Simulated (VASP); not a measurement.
Calculation: LDA (Ceperley-Alder, Perdew-Zunger), VASP's LDA PAW potentials (set 64) (plane waves; VASP).

VASP input:

File KPOINTS_OPT:
```
k-points along high-symmetry lines
16
Line-mode
Reciprocal
  0.000000   0.000000   0.000000 ! GAMMA
  0.500000   0.000000   0.500000 ! X

  0.500000   0.000000   0.500000 ! X
  0.625000   0.250000   0.625000 ! U

  0.375000   0.375000   0.750000 ! K
  0.000000   0.000000   0.000000 ! GAMMA

  0.000000   0.000000   0.000000 ! GAMMA
  0.500000   0.500000   0.500000 ! L

  0.500000   0.500000   0.500000 ! L
  0.500000   0.250000   0.750000 ! W

  0.500000   0.250000   0.750000 ! W
  0.500000   0.000000   0.500000 ! X
```

**INCAR**
```
! general
SYSTEM =PbSe
PREC   =Accurate
ENCUT  =400
LREAL  =.FALSE.
LASPH  =.TRUE.   ! aspherical one-centre terms

! electronic loop
EDIFF  =1E-7   ! SCF stop (eV)
NELM   =100
ALGO   =Normal
LMAXMIX=4   ! l cut-off of mixed one-centre charges

! smearing
ISMEAR =0
SIGMA  =0.05   ! width (eV)

! ions
ISIF   =2

! output
LWAVE  =.TRUE.
LCHARG =.FALSE.
LORBIT =11   ! lm-projected
```

File KPOINTS:
```
Automatic mesh
0
Gamma
9 9 9
0 0 0
```

POSCAR:
```
PbSe
3.0513880
  0.0000000000   1.0000001512   1.0000001512
  1.0000001512   0.0000000000   1.0000001512
  1.0000001512   1.0000001512   0.0000000000
Pb Se
1 1
Direct
  0.0000000000   0.0000000000   0.0000000000
  0.5000000000   0.5000000000   0.5000000000
```

POTCAR, in this order: Pb_d Se (LDA.64 set). Program: vasp_std.

The resulting files:

File OSZICAR:
```
       N       E                     dE             d eps       ncg     rms          rms(c)
DAV:   1     0.144115637076E+03    0.14412E+03   -0.85030E+03   996   0.120E+03
DAV:   2     0.111696671421E+01   -0.14300E+03   -0.13978E+03  1064   0.319E+02
DAV:   3    -0.950790920193E+01   -0.10625E+02   -0.10443E+02  1304   0.943E+01
DAV:   4    -0.972429422862E+01   -0.21639E+00   -0.21631E+00  1052   0.168E+01
DAV:   5    -0.973238043278E+01   -0.80862E-02   -0.80862E-02  1296   0.302E+00    0.281E+00
DAV:   6    -0.946201416978E+01    0.27037E+00   -0.73185E-01  1448   0.700E+00    0.162E+00
DAV:   7    -0.945273495819E+01    0.92792E-02   -0.97623E-02  1080   0.176E+00    0.845E-01
DAV:   8    -0.945124782473E+01    0.14871E-02   -0.93530E-03  1172   0.120E+00    0.108E-01
DAV:   9    -0.945094616823E+01    0.30166E-03   -0.20134E-03  1398   0.463E-01    0.447E-02
DAV:  10    -0.945095530949E+01   -0.91413E-05   -0.11447E-04  1088   0.783E-02    0.142E-02
DAV:  11    -0.945095335292E+01    0.19566E-05   -0.16293E-05  1246   0.471E-02    0.527E-03
DAV:  12    -0.945095326070E+01    0.92220E-07   -0.13358E-06  1322   0.165E-02    0.658E-04
DAV:  13    -0.945095326484E+01   -0.41455E-08   -0.76850E-08   618   0.341E-03
   1 F= -.94509533E+01 E0= -.94509533E+01  d E =-.741244E-11
       N       E                     dE             ncg
       N       E                     dE             ncg
       N       E                     dE             ncg
```

### OUTCAR
```
------------------------ aborting loop because EDIFF is reached ----------------------------------------
  FORCE on cell =-STRESS in cart. coord.  units (eV):
  Direction    XX          YY          ZZ          XY          YZ          ZX
  --------------------------------------------------------------------------------------
  Total       -0.5648171     -0.5648171     -0.5648171     -0.0000000      0.0000000     -0.0000000
  in kB      -15.9256030    -15.9256030    -15.9256030     -0.0000000      0.0000000     -0.0000000
  external PRESSURE =     -15.9256030 kB  Pullay stress =       0.0000000 kB
  volume of cell :       56.82
      direct lattice vectors                 reciprocal lattice vectors
     0.000000000  3.051388462  3.051388462    -0.163859832  0.163859832  0.163859832
     3.051388462  0.000000000  3.051388462     0.163859832 -0.163859832  0.163859832
     3.051388462  3.051388462  0.000000000     0.163859832  0.163859832 -0.163859832
  FREE ENERGIE OF THE ION-ELECTRON SYSTEM (eV)
  ---------------------------------------------------
  free  energy   TOTEN  =        -9.4509532648 eV

  energy  without entropy=       -9.4509532648  energy(sigma->0) =       -9.45095326

 total charge

# of ion       s       p       d       tot
------------------------------------------
    1        1.470   0.560   9.836  11.866
    2        1.474   2.319   0.018   3.811
--------------------------------------------------
tot          2.944   2.879   9.854  15.677
```
(Selected blocks of OUTCAR.)

The compound is PbSe in the rock salt structure. This cell is one point of a volume scan, at 1.03 of the reference volume.
